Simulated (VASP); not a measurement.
# H2SeO4 (C2/c) in VASP: single point with r2SCAN

Aim: the single point of H2SeO4 with r2SCAN.

Everything below comes from runs of VASP 6.6.1. Logs are shortened: lines on timing, memory, paths and dates and some standing lists are left out, and cuts for length are marked.

**1. The cell of the first run**

Symmetry: C2/c, No. 15, monoclinic system. The conventional cell has a = 8.323 Å, b = 5.153 Å, c = 9.159 Å, α = 90.00°, β = 110.47°, γ = 90.00°. Within 1.4 Å of H (site symmetry 1) lie 1 O at 1.04 Å. Within 1.9 Å of O (site symmetry 1) lie 1 Se at 1.46 Å and 1 H at 1.64 Å. O (site symmetry 1) has 1 H at 1.04 Å within 1.4 Å. Se (site symmetry 2) has 4 O at 1.46 to 1.60 Å within 1.9 Å.

**2. Single point, r2SCAN**

POSCAR

```
H2SeO4
1.0
    4.1614110000      2.5765040000      0.0000000000
    4.1614110000     -2.5765040000      0.0000000000
   -0.9585290000     -2.5765040000     -8.5801950000
H O Se
4 8 2
Direct
    0.3394000000      0.8033000000      0.8539000000
    0.8428000000      0.5145000000      0.6461000000
    0.6606000000      0.1967000000      0.1461000000
    0.1572000000      0.4855000000      0.3539000000
    0.6008000000      0.9080000000      0.8256000000
    0.7664000000      0.2248000000      0.6744000000
    0.3992000000      0.0920000000      0.1744000000
    0.2336000000      0.7752000000      0.3256000000
    0.1670000000      0.7551000000      0.8797000000
    0.8652000000      0.7127000000      0.6203000000
    0.8330000000      0.2449000000      0.1203000000
    0.1348000000      0.2873000000      0.3797000000
    0.8261000000      0.9239000000      0.7500000000
    0.1739000000      0.0761000000      0.2500000000
```

INCAR.step1

```
SYSTEM = H2SeO4
  ALGO = Normal
  EDIFF = 1E-4
  ENCUT = 520
  GGA = PE
  ISMEAR = -1
  LASPH = .True.
  LCHARG = .False.
  LREAL = .False.
  LWAVE = .True.
  NBANDS = 45
  NELM = 80
  PREC = Accurate
  SIGMA = 0.1
```

INCAR.step2

```
SYSTEM = H2SeO4
  ALGO = Normal
  EDIFF = 1E-6
  ENCUT = 520
  ISIF = 2
  ISMEAR = -1
  ISTART = 1
  LASPH = .True.
  LCHARG = .False.
  LMIXTAU = .True.
  LREAL = .False.
  LWAVE = .False.
  METAGGA = R2SCAN
  NBANDS = 45
  NELM = 80
  PREC = Accurate
  SIGMA = 0.1
```

KPOINTS

```
k-points
0
Gamma
  4 4 4
  0 0 0
```

Potentials or basis: VASP PAW PBE potentials, release 64 (H, O, Se).

Run with:

```bash
$ cat potpaw_PBE.64/H/POTCAR potpaw_PBE.64/O/POTCAR potpaw_PBE.64/Se/POTCAR > POTCAR
$ cp INCAR.step1 INCAR
$ mpirun -np 1 vasp_std > vasp.out
$ cp INCAR.step2 INCAR
$ mpirun -np 1 vasp_std > vasp.out
```

OUTCAR:

```text
SYSTEM = H2SeO4
   EDIFF = 1E-6
   ENCUT = 520
   ISIF = 2
   ISMEAR = -1
   ISTART = 1
   LASPH = .True.
   LREAL = .False.
   METAGGA = R2SCAN
   NELM = 80
   PREC = Accurate

 ion  position               nearest neighbor table
   1  0.339  0.803  0.854-   9 1.04
   2  0.843  0.514  0.646-  10 1.04
   3  0.661  0.197  0.146-  11 1.04
   4  0.157  0.486  0.354-  12 1.04
   5  0.601  0.908  0.826-  13 1.46
   6  0.766  0.225  0.674-  13 1.46
   7  0.399  0.092  0.174-  14 1.46
   8  0.234  0.775  0.326-  14 1.46
   9  0.167  0.755  0.880-   1 1.04  13 1.60
  10  0.865  0.713  0.620-   2 1.04  13 1.60
  11  0.833  0.245  0.120-   3 1.04  14 1.60
  12  0.135  0.287  0.380-   4 1.04  14 1.60
  13  0.826  0.924  0.750-   5 1.46   6 1.46   9 1.60  10 1.60
  14  0.174  0.076  0.250-   7 1.46   8 1.46  11 1.60  12 1.60

  LATTYP: Found a base centered monoclinic cell.
 ALAT       =     8.3228220000
 B/A-ratio  =     0.6191419209
 C/A-ratio  =     1.1004085164
 COS(beta)  =    -0.3497167143

  Lattice vectors:

 A1 = (  -4.1614110000,  -2.5765040000,   0.0000000000)
 A2 = (  -4.1614110000,   2.5765040000,   0.0000000000)
 A3 = (   3.2028820000,   0.0000000000,  -8.5801950000)

Analysis of symmetry for initial positions (statically):
=====================================================================
 Subroutine PRICEL returns:
 Original cell was already a primitive cell.

 Routine SETGRP: Setting up the symmetry group for a
 base centered monoclinic supercell.

 Subroutine GETGRP returns: Found  4 space group operations
 (whereof  2 operations were pure point group operations)
 out of a pool of  4 trial point group operations.

The static configuration has the point symmetry S_2 .
 The point group associated with its full space group is C_2h.

Analysis of symmetry for dynamics (positions and initial velocities):
=====================================================================
 Subroutine PRICEL returns:
 Original cell was already a primitive cell.

 Routine SETGRP: Setting up the symmetry group for a
 base centered monoclinic supercell.

 Subroutine GETGRP returns: Found  4 space group operations
 (whereof  2 operations were pure point group operations)
 out of a pool of  4 trial point group operations.

The dynamic configuration has the point symmetry S_2 .
 The point group associated with its full space group is C_2h.

 Subroutine INISYM returns: Found  4 space group operations
 (whereof  2 operations are pure point group operations),
 and found     1 'primitive' translations

----------------------------------------------------------------------------------------

                                     Primitive cell

  volume of cell :     183.9918

  direct lattice vectors                    reciprocal lattice vectors
     4.161411000  2.576504000  0.000000000     0.120151554  0.194061410 -0.071696360
     4.161411000 -2.576504000  0.000000000     0.120151554 -0.194061410  0.044851108
    -0.958529000 -2.576504000 -8.580195000     0.000000000  0.000000000 -0.116547468

  length of vectors
     4.894457516  4.894457516  9.009822248     0.239241708  0.232610939  0.116547468

  position of ions in fractional coordinates (direct lattice)
     0.339400000  0.803300000  0.853900000
     0.842800000  0.514500000  0.646100000
     0.660600000  0.196700000  0.146100000
     0.157200000  0.485500000  0.353900000
     0.600800000  0.908000000  0.825600000
     0.766400000  0.224800000  0.674400000
     0.399200000  0.092000000  0.174400000
     0.233600000  0.775200000  0.325600000
     0.167000000  0.755100000  0.879700000
     0.865200000  0.712700000  0.620300000
     0.833000000  0.244900000  0.120300000
     0.134800000  0.287300000  0.379700000
     0.826100000  0.923900000  0.750000000
     0.173900000  0.076100000  0.250000000

  ion indices of the primitive-cell ions
   primitive index   ion index
                 1           1
                 2           2
                 3           3
                 4           4
                 5           5
                 6           6
                 7           7
                 8           8
                 9           9
                10          10
                11          11
                12          12
                13          13
                14          14

----------------------------------------------------------------------------------------

 KPOINTS: k-points

Automatic generation of k-mesh.
 Grid dimensions read from file:
 generate k-points for:    4    4    4

 Generating k-lattice:

  Cartesian coordinates                     Fractional coordinates (reciprocal lattice)
     0.030037889  0.048515353 -0.017924090     0.250000000  0.000000000  0.000000000
     0.030037889 -0.048515353  0.011212777     0.000000000  0.250000000 -0.000000000
     0.000000000  0.000000000 -0.029136867     0.000000000  0.000000000  0.250000000

  Length of vectors
     0.059810427  0.058152735  0.029136867

  Shift w.r.t. Gamma in fractional coordinates (k-lattice)
     0.000000000  0.000000000  0.000000000

 Subroutine IBZKPT returns following result:
 ===========================================

 Found     24 irreducible k-points:

 Following reciprocal coordinates:
            Coordinates               Weight
  0.000000  0.000000  0.000000      1.000000
  0.250000  0.000000  0.000000      4.000000
  0.500000  0.000000  0.000000      2.000000
  0.000000  0.250000 -0.000000      4.000000
  0.250000  0.250000  0.000000      2.000000
  0.500000  0.250000  0.000000      4.000000
[... 16 lines left out ...]
  0.250000  0.250000  0.500000      2.000000
  0.500000  0.500000  0.500000      1.000000
   k-points           NKPTS =     24   k-points in BZ     NKDIM =     24   number of bands    NBANDS=     45
   number of dos      NEDOS =    301   number of ions     NIONS =     14
   total plane-waves  NPLWV =  90720
   dimension x,y,z NGX =    36 NGY =   36 NGZ =   70
   dimension x,y,z NGXF=    72 NGYF=   72 NGZF=  140
   ions per type =               4   8   2
   NGX,Y,Z   is equivalent  to a cutoff of  12.23, 12.23, 12.92 a.u.
   NGXF,Y,Z  is equivalent  to a cutoff of  24.46, 24.46, 25.83 a.u.
 SYSTEM =  H2SeO4
   PREC   = accura    normal or accurate (medium, high low for compatibility)
   ISTART =      1    job   : 0-new  1-cont  2-samecut
   ICHARG =      0    charge: 1-file 2-atom 10-const
   ISPIN  =      1    spin polarized calculation?
   LNONCOLLINEAR =      F non collinear calculations
   LSORBIT =      F    spin-orbit coupling
   LASPH  =      T    aspherical Exc in radial PAW
   ENCUT  =  520.0 eV  38.22 Ry    6.18 a.u.   9.10  9.10 16.75*2*pi/ulx,y,z
   NELM   =     80;   NELMIN=  2; NELMDL=  0     # of ELM steps
   EDIFF  = 0.1E-05   stopping-criterion for ELM
   LREAL  =      F    real-space projection
   EDIFFG = 0.1E-04   stopping-criterion for IOM
   NSW    =      0    number of steps for IOM
   IBRION =     -1    ionic relax: 0-MD 1-quasi-New 2-CG
   NFREE  =      0    steps in history (QN), initial steepest desc. (CG)
   ISIF   =      2    stress and relaxation
   ISYM   =      2    0-nonsym 1-usesym 2-fastsym
   POTIM  = 0.5000    time-step for ionic-motion
   TEBEG  =    0.0;   TEEND  =   0.0 temperature during run
   PSTRESS=    0.0 pullay stress
   NELECT =      64.0000    total number of electrons
   NUPDOWN=      -1.0000    fix difference up-down
   EMIN   =  10.00;   EMAX   =-10.00  energy-range for DOS
   EFERMI =   0.00;   METHOD = LEGACY
   ISMEAR =    -1;   SIGMA  =   0.10  broadening in eV -4-tet -1-fermi 0-gaus
   EFERMI_NEDOS =   21; number of points for ismear=-14 and -15
   IALGO  =     38    algorithm
   IMIX   =      4    mixing-type and parameters
     AMIX     =   0.40;   BMIX     =  1.00
     AMIX_MAG =   1.60;   BMIX_MAG =  1.00
  volume/ion in A,a.u.               =      13.14        88.69
  Fermi-wavevector in a.u.,A,eV,Ry     =   1.151336  2.175709 18.035527  1.325574
  Thomas-Fermi vector in A             =   2.287994
   LORBIT       =      0    0 simple, 1 ext, 2 COOP (PROOUT), +10 PAW based schemes
   METAGGA = R2SCAN    functional components
   LHFCALC =     F    Hartree Fock is set to
   AEXX    =    0.0000 exact exchange contribution
   IVDW    =     0    specifies the selected vdW correction
   LEPSILON=     F    determine dielectric tensor
   LRPA    =     F    only Hartree local field effects (RPA)
 non-spin polarized calculation
  energy-cutoff  :      520.00
  volume of cell :      183.99
 maximum number of plane-waves:      4980
   NGX = 19   NGY = 19   NGZ = 33

 number of electron      64.0000006 magnetization

 Free energy of the ion-electron system (eV)
  ---------------------------------------------------
  ext. energy  EPLUGINS =         0.00000000
  ---------------------------------------------------
  free energy    TOTEN  =       -95.91583754 eV

  energy without entropy =      -95.91583754  energy(sigma->0) =      -95.91583754

 E-fermi :  -0.4906     XC(G=0):  -8.1706

 val. band max:       -2.9939555948   @ k =   0.5000   0.5000   0.5000
 cond. band min:       3.4852611369   @ k =   0.0000   0.0000   0.0000
 fundamental gap:      6.4792167317
 Fermi energy:        -0.4906013410

 k-point     1 :       0.0000    0.0000    0.0000
  band No.  band energies     occupation
      1     -26.5893      2.00000
      2     -26.5574      2.00000
      3     -22.6282      2.00000
      4     -22.5507      2.00000
      5     -22.1811      2.00000
      6     -22.1783      2.00000
[... 36 lines left out ...]
     43       9.4000      0.00000
     44       9.5569      0.00000

 k-point     2 :       0.2500    0.0000    0.0000
  band No.  band energies     occupation
      1     -26.5499      2.00000
      2     -26.5295      2.00000
      3     -22.6113      2.00000
      4     -22.5658      2.00000
      5     -22.2878      2.00000
      6     -22.2740      2.00000
[... 36 lines left out ...]
     43       9.4024      0.00000
     44       9.7295      0.00000

 k-point     3 :       0.5000    0.0000    0.0000
  band No.  band energies     occupation
      1     -26.5060      2.00000
      2     -26.5038      2.00000
      3     -22.6038      2.00000
      4     -22.5760      2.00000
      5     -22.3853      2.00000
      6     -22.3801      2.00000
[... 36 lines left out ...]
     43       9.4639      0.00000
     44       9.4690      0.00000

 k-point     4 :       0.0000    0.2500   -0.0000
  band No.  band energies     occupation
      1     -26.5522      2.00000
      2     -26.5271      2.00000
      3     -22.6162      2.00000
      4     -22.5605      2.00000
      5     -22.2916      2.00000
      6     -22.2710      2.00000
[... 882 lines left out ...]
     43       9.6248      0.00000
     44       9.6248      0.00000

 k-point    23 :       0.2500    0.2500    0.5000
  band No.  band energies     occupation
      1     -26.5185      2.00000
      2     -26.5054      2.00000
      3     -22.5869      2.00000
      4     -22.5578      2.00000
      5     -22.3803      2.00000
      6     -22.3709      2.00000
[... 36 lines left out ...]
     43       9.9998      0.00000
     44      10.4484      0.00000

 k-point    24 :       0.5000    0.5000    0.5000
  band No.  band energies     occupation
      1     -26.4562      2.00000
      2     -26.4370      2.00000
      3     -22.6591      2.00000
      4     -22.6221      2.00000
      5     -22.4428      2.00000
      6     -22.4379      2.00000
[... 36 lines left out ...]
     43       9.7596      0.00000
     44       9.8458      0.00000
 [bands above 44 left out]

------------------------ aborting loop because EDIFF is reached ----------------------------------------

  FORCE on cell =-STRESS in cart. coord.  units (eV):
  Direction    XX          YY          ZZ          XY          YZ          ZX
  --------------------------------------------------------------------------------------
  -------------------------------------------------------------------------------------
  Total       34.4138890     28.6893190     29.1953327      0.0000000      0.0000000     12.2245436
  in kB      299.6717127    249.8228949    254.2291967      0.0000000      0.0000000    106.4497513
  external PRESSURE =     267.9079348 kB  Pullay stress =       0.0000000 kB

 VOLUME and BASIS-vectors are now :
 -----------------------------------------------------------------------------
  energy-cutoff  :      520.00
  volume of cell :      183.99
      direct lattice vectors                 reciprocal lattice vectors
     4.161411000  2.576504000  0.000000000     0.120151554  0.194061410 -0.071696360
     4.161411000 -2.576504000  0.000000000     0.120151554 -0.194061410  0.044851108
    -0.958529000 -2.576504000 -8.580195000     0.000000000  0.000000000 -0.116547468

 POSITION                                       TOTAL-FORCE (eV/Angst)
 -----------------------------------------------------------------------------------
      3.93676     -3.39532     -7.32663        -1.131703     -0.471328     -0.393868
      5.02898     -0.81881     -5.54366         1.131703     -0.471328      0.393868
      3.42754      0.81881     -1.25357         1.131703      0.471328      0.393868
      2.33532     -1.75769     -3.03653        -1.131703      0.471328     -0.393868
      5.48738     -2.91866     -7.08381        -8.948777     -6.198206     -5.279746
      3.47836     -0.34216     -5.78648         8.948777     -6.198206      5.279746
      1.87692      0.34216     -1.49639         8.948777      6.198206      5.279746
      3.88593     -2.23434     -2.79371        -8.948777      6.198206     -5.279746
      2.99402     -3.78179     -7.54800         3.379125      3.764034     -3.427092
      5.97171     -1.20529     -5.32229        -3.379125      3.764034      3.427092
      4.37027      1.20529     -1.03220        -3.379125     -3.764034      3.427092
      1.39258     -1.37122     -3.25790         3.379125     -3.764034     -3.427092
      6.56357     -2.18436     -6.43515         0.000000      5.787293     -0.000000
      0.80072     -0.39214     -2.14505         0.000000     -5.787293      0.000000
 -----------------------------------------------------------------------------------
    total drift:                               -0.000000      0.000000     -0.000000

  FREE ENERGIE OF THE ION-ELECTRON SYSTEM (eV)
  ---------------------------------------------------
  free  energy   TOTEN  =       -95.9158375363 eV

  energy  without entropy=      -95.9158375362  energy(sigma->0) =      -95.91583754
```

Run time: 19 min. Hardware: 1 thread of Oxide Virtual Turin-like, shared host; peak memory 0.38 GiB.

What came out:

```
Free energy            : -95.9158 eV
Pressure               : 26.8 GPa
Largest force          : 12.099 eV/Å
Band gap on the k mesh : 6.48 eV (least direct gap 6.52 eV)
```

Forces on the atoms (eV/Å):
```
H   -1.132 -0.471 -0.394
H    1.132 -0.471  0.394
H    1.132  0.471  0.394
H   -1.132  0.471 -0.394
O   -8.949 -6.198 -5.280
O    8.949 -6.198  5.280
O    8.949  6.198  5.280
O   -8.949  6.198 -5.280
O    3.379  3.764 -3.427
O   -3.379  3.764  3.427
O   -3.379 -3.764  3.427
O    3.379 -3.764 -3.427
Se   0.000  5.787  0.000
Se   0.000 -5.787  0.000
```

Levels at points of the mesh, in eV from the valence-band top:
| k point | band 28 | band 29 | band 30 | band 31 | band 32 | band 33 | band 34 | band 35 | band 36 | band 37 |
| --- | --- | --- | --- | --- | --- | --- | --- | --- | --- | --- |
| (0.00, 0.00, 0.00) | -0.50 | -0.38 | -0.31 | -0.09 | -0.04 | 6.48 | 8.12 | 9.82 | 10.33 | 10.60 |
| (0.50, 0.00, 0.00) | -0.40 | -0.28 | -0.25 | -0.04 | -0.04 | 8.43 | 8.65 | 10.22 | 10.67 | 10.75 |
| (0.00, 0.50, 0.00) | -0.45 | -0.27 | -0.25 | -0.08 | 0.00 | 8.37 | 8.67 | 10.10 | 10.62 | 10.86 |
| (0.50, 0.50, 0.00) | -0.57 | -0.20 | -0.20 | -0.07 | -0.07 | 9.20 | 9.20 | 10.46 | 10.46 | 10.64 |
| (0.00, 0.00, 0.50) | -0.56 | -0.33 | -0.33 | -0.06 | -0.06 | 7.18 | 7.18 | 10.20 | 10.20 | 10.78 |
| (0.50, 0.50, 0.50) | -0.44 | -0.36 | -0.21 | -0.12 | 0.00 | 9.00 | 9.73 | 10.34 | 10.34 | 10.41 |

Caveat: the cell stands under pressure; the PAW data sets were made with another functional, which shifts forces and pressure a little. A k mesh can miss the band edges.
